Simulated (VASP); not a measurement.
Calculation: PBEsol GGA, VASP's PBE PAW potentials (set 64) (plane waves; VASP 6.6.1).

Gaps are without spin-orbit coupling.

Order these relaxed crystals by band gap, smallest first: PbS, Fm-3m (225); MnF2, P4_2/mnm (136); TePb2S, R-3m (166); AlAs, P6_3mc (186).

PbS, Fm-3m (225) (0.19 eV), TePb2S, R-3m (166) (0.40 eV), AlAs, P6_3mc (186) (1.62 eV), MnF2, P4_2/mnm (136) (2.05 eV)
